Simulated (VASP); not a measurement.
All values below come from vdW-DF2, VASP's PBE PAW potentials (set 64) (plane waves; VASP).

VASP input:

File KPOINTS:
```
Regular mesh
0
G
  5 5 3
```

**INCAR**
```
AGGAC  =  0.0
IBRION  =  2
ENCUT  =  520   # plane-wave cut-off (eV)
LUSE_VDW  =  .TRUE.
EDIFFG  =  -0.02
PREC  =  Accurate
LCHARG  =  .FALSE.
LASPH  =  .TRUE.   # aspherical one-centre terms
LREAL  =  .FALSE.
NSW  =  60
SYSTEM  =  Mg3Sb2
EDIFF  =  1E-6
LWAVE  =  .FALSE.
ISIF  =  3   # ions, shape and volume
SIGMA  =  0.05
GGA  =  ML
LMAXMIX  =  4
ALGO  =  Normal   # blocked Davidson
ISMEAR  =  0   # Gaussian
NELM  =  100   # most electronic steps
ZAB_VDW  =  -1.8867
```

File POSCAR:
```
Mg3Sb2
1.0
  2.2879578769  -3.9628594488   0.0000000000
  2.2879578769   3.9628594488   0.0000000000
  0.0000000000   0.0000000000   7.1396533510
Mg Sb
3 2
Cart
  2.2879578769  -3.9628594488   0.0000000000
  2.2879578769   1.3209557915   4.5255944768
  2.2879578769  -1.3209557915   2.6140588742
  2.2879578769   1.3209557915   1.6025822256
  2.2879578769  -1.3209557915   5.5370711254
```

POTCAR, in this order: Mg Sb (PBE.64 set). Program: vasp_std.

Output

File OSZICAR:
```
       N       E                     dE             d eps       ncg     rms          rms(c)
DAV:   1     0.574701114230E+02    0.57470E+02   -0.52218E+03   288   0.101E+03
DAV:   2    -0.123826150414E+01   -0.58708E+02   -0.54932E+02   360   0.137E+02
DAV:   3    -0.509132013816E+01   -0.38531E+01   -0.37610E+01   364   0.373E+01
DAV:   4    -0.515671046725E+01   -0.65390E-01   -0.65340E-01   336   0.542E+00
DAV:   5    -0.515772977317E+01   -0.10193E-02   -0.10192E-02   348   0.811E-01    0.494E+00
DAV:   6    -0.450593549221E+01    0.65179E+00   -0.11733E+00   328   0.552E+00    0.286E+00
DAV:   7    -0.445272545103E+01    0.53210E-01   -0.66174E-01   340   0.458E+00    0.112E+00
DAV:   8    -0.446889201285E+01   -0.16167E-01   -0.51890E-02   300   0.182E+00    0.821E-02
DAV:   9    -0.446931340506E+01   -0.42139E-03   -0.15296E-03   360   0.324E-01    0.665E-02
DAV:  10    -0.446968582228E+01   -0.37242E-03   -0.70782E-04   316   0.274E-01    0.425E-02
DAV:  11    -0.446972913705E+01   -0.43315E-04   -0.10037E-04   332   0.902E-02    0.115E-02
DAV:  12    -0.446973995314E+01   -0.10816E-04   -0.19524E-05   324   0.500E-02    0.523E-03
DAV:  13    -0.446974234365E+01   -0.23905E-05   -0.35418E-06   340   0.208E-02    0.315E-03
DAV:  14    -0.446974232995E+01    0.13704E-07   -0.10315E-06   220   0.109E-02
   1 F= -.44697423E+01 E0= -.44689982E+01  d E =-.446974E+01
       N       E                     dE             d eps       ncg     rms          rms(c)
DAV:   1    -0.479658883787E+01   -0.32685E+00   -0.37932E+00   332   0.968E+00    0.169E+00
DAV:   2    -0.464116034734E+01    0.15543E+00   -0.29505E-01   308   0.296E+00    0.974E-01
DAV:   3    -0.460706053479E+01    0.34100E-01   -0.11574E-01   316   0.156E+00    0.247E-01
DAV:   4    -0.460502868252E+01    0.20319E-02   -0.32607E-03   328   0.419E-01    0.246E-01
DAV:   5    -0.460374764963E+01    0.12810E-02   -0.13034E-03   308   0.316E-01    0.188E-02
DAV:   6    -0.460372751982E+01    0.20130E-04   -0.94089E-05   352   0.624E-02    0.773E-03
DAV:   7    -0.460373180384E+01   -0.42840E-05   -0.11495E-05   320   0.299E-02    0.736E-03
DAV:   8    -0.460373471868E+01   -0.29148E-05   -0.13457E-06   232   0.124E-02    0.260E-03
DAV:   9    -0.460373497511E+01   -0.25643E-06   -0.24335E-07   176   0.545E-03
   2 F= -.46037350E+01 E0= -.46030274E+01  d E =-.133993E+00
       N       E                     dE             d eps       ncg     rms          rms(c)
DAV:   1    -0.460374314143E+01   -0.84227E-05   -0.10861E-04   332   0.527E-02    0.901E-03
DAV:   2    -0.460373914051E+01    0.40009E-05   -0.78710E-06   308   0.153E-02    0.518E-03
DAV:   3    -0.460373763942E+01    0.15011E-05   -0.36779E-06   304   0.876E-03    0.150E-03
DAV:   4    -0.460373721489E+01    0.42453E-06   -0.10095E-07   168   0.236E-03
   3 F= -.46037372E+01 E0= -.46030297E+01  d E =-.133995E+00
       N       E                     dE             d eps       ncg     rms          rms(c)
DAV:   1    -0.461196599893E+01   -0.82284E-02   -0.13329E-01   304   0.224E+00    0.109E-01
DAV:   2    -0.461191028297E+01    0.55716E-04   -0.53167E-03   328   0.424E-01    0.656E-02
DAV:   3    -0.461160742660E+01    0.30286E-03   -0.64486E-04   348   0.145E-01    0.135E-02
DAV:   4    -0.461160458939E+01    0.28372E-05   -0.73771E-05   332   0.517E-02    0.757E-03
DAV:   5    -0.461160491050E+01   -0.32111E-06   -0.31820E-06   320   0.122E-02
   4 F= -.46116049E+01 E0= -.46108902E+01  d E =-.786770E-02
       N       E                     dE             d eps       ncg     rms          rms(c)
DAV:   1    -0.462114497984E+01   -0.95404E-02   -0.70061E-01   304   0.514E+00    0.251E-01
DAV:   2    -0.462079819887E+01    0.34678E-03   -0.28350E-02   332   0.977E-01    0.148E-01
DAV:   3    -0.461923389939E+01    0.15643E-02   -0.33150E-03   352   0.328E-01    0.328E-02
DAV:   4    -0.461921409880E+01    0.19801E-04   -0.39226E-04   324   0.120E-01    0.180E-02
DAV:   5    -0.461921816470E+01   -0.40659E-05   -0.17448E-05   348   0.287E-02    0.112E-02
DAV:   6    -0.461922123635E+01   -0.30716E-05   -0.66476E-06   296   0.229E-02    0.273E-03
DAV:   7    -0.461922183455E+01   -0.59821E-06   -0.10077E-06   196   0.898E-03
   5 F= -.46192218E+01 E0= -.46185005E+01  d E =-.154846E-01
       N       E                     dE             d eps       ncg     rms          rms(c)
DAV:   1    -0.461923327950E+01   -0.12043E-04   -0.86762E-04   308   0.181E-01    0.861E-03
DAV:   2    -0.461923319228E+01    0.87218E-07   -0.35515E-05   328   0.347E-02    0.512E-03
DAV:   3    -0.461923152445E+01    0.16678E-05   -0.41782E-06   348   0.117E-02    0.113E-03
DAV:   4    -0.461923145726E+01    0.67185E-07   -0.43150E-07   148   0.427E-03
   6 F= -.46192315E+01 E0= -.46185159E+01  d E =-.154942E-01
       N       E                     dE             d eps       ncg     rms          rms(c)
DAV:   1    -0.462038596181E+01   -0.11544E-02   -0.32165E-02   344   0.109E+00    0.686E-02
DAV:   2    -0.462023738862E+01    0.14857E-03   -0.15941E-03   332   0.248E-01    0.393E-02
DAV:   3    -0.462015168344E+01    0.85705E-04   -0.20014E-04   352   0.778E-02    0.138E-02
DAV:   4    -0.462014316461E+01    0.85188E-05   -0.25246E-05   328   0.313E-02    0.541E-03
DAV:   5    -0.462014109198E+01    0.20726E-05   -0.46829E-06   352   0.141E-02    0.267E-03
DAV:   6    -0.462014104566E+01    0.46320E-07   -0.39911E-07   152   0.450E-03
   7 F= -.46201410E+01 E0= -.46194094E+01  d E =-.909588E-03
```

### OUTCAR
```
------------------------ aborting loop because EDIFF is reached ----------------------------------------
  FORCE on cell =-STRESS in cart. coord.  units (eV):
  Direction    XX          YY          ZZ          XY          YZ          ZX
  --------------------------------------------------------------------------------------
  Total        0.0270017      0.0270017     -0.0664513     -0.0000000      0.0000000      0.0000000
  in kB        0.3047202      0.3047202     -0.7499185     -0.0000000      0.0000000      0.0000000
  external PRESSURE =      -0.0468260 kB  Pullay stress =       0.0000000 kB
  volume of cell :      141.97
      direct lattice vectors                 reciprocal lattice vectors
     2.337054926 -4.047898042  0.000000000     0.213944480 -0.123520898 -0.000000000
     2.337054926  4.047898042 -0.000000000     0.213944480  0.123520898  0.000000000
    -0.000000000 -0.000000000  7.503631449     0.000000000  0.000000000  0.133268805
 POSITION                                       TOTAL-FORCE (eV/Angst)
 -----------------------------------------------------------------------------------
      0.00000     -0.00000      0.00000        -0.000000     -0.000000      0.000000
      2.33705      1.34930      4.74080         0.000000      0.000000     -0.016649
      2.33705     -1.34930      2.76284        -0.000000     -0.000000      0.016649
      2.33705      1.34930      1.73645        -0.000000     -0.000000      0.015305
      2.33705     -1.34930      5.76718         0.000000      0.000000     -0.015305
 -----------------------------------------------------------------------------------
    total drift:                                0.000000      0.000000     -0.000000
  FREE ENERGIE OF THE ION-ELECTRON SYSTEM (eV)
  ---------------------------------------------------
  free  energy   TOTEN  =        -4.6201410457 eV

  energy  without entropy=       -4.6186776713  energy(sigma->0) =       -4.61940936

 reached required accuracy - stopping structural energy minimisation
```
(Selected blocks of OUTCAR.)

File CONTCAR:
```
Mg3Sb2
   1.00000000000000
     2.3370549256324087   -4.0478980418342800    0.0000000000000000
     2.3370549256324087    4.0478980418342800   -0.0000000000000000
    -0.0000000000000000   -0.0000000000000000    7.5036314490648541
  Mg              Sb
     3     2
Direct
     0.0000000000000000    0.0000000000000000    0.0000000000000000
     0.3333330000000032    0.6666669999999968    0.6318001596886856
     0.6666669999999968    0.3333330000000032    0.3681998403113144
     0.3333330000000032    0.6666669999999968    0.2314143968623628
     0.6666669999999968    0.3333330000000032    0.7685856031376371
```

Energy and stress use the plane-wave basis of the starting cell.

The compound is Mg3Sb2 in the a-la2o3 structure. This run relaxes it. Symmetry was kept, so distortions that lower it aren't found. The k-mesh is coarse (spacing up to 0.31 per Å, 2π included), so the numbers may not be converged in it. The start is the result of an earlier pass.
